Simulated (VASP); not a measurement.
Consider the following.

```xyz
4
Lattice="3.2194 0.0000 0.0000 -1.6097 2.7881 0.0000 0.0000 0.0000 10.3585" Properties=species:S:1:pos:R:3 pbc="T T T"
Zr    -0.0123     0.0133    -0.0110
Zr     0.0035     0.0139     5.1763
Zr     0.0344     1.8508     2.6083
Zr     1.5841     0.9101     7.7642
```

The numbers are results of PBE GGA, VASP's PBE PAW potentials (set 64) (plane waves; VASP), not measurements. Numerical set-up: 300 eV cut-off, 8×8×2 Γ-centred mesh, Fermi-Dirac smearing of 0.10 eV, potentials Zr_sv.

Task: What does the run give for the energy per atom (σ→0), largest force, band gap (on the k-mesh) with the smallest direct gap where there is one?

Result: 
```json
{
  "band gap (on the k-mesh)": "none (metal, semimetal or under 0.01 eV)",
  "energy per atom (σ→0)": "-8.465 eV/atom",
  "largest_force": "0.121 eV/Å"
}
```

The absolute energy has meaning only against runs of the same code, potentials and settings.

The structure was generated: Zr was put into an ordered model structure, which need not be its known phase. The cell was not relaxed at this level, atoms are displaced from their ideal sites. The k-mesh is coarse (spacing up to 0.30 per Å, 2π included), so the numbers may not be converged in it. VASP warned that the highest band is occupied, so more bands are needed.
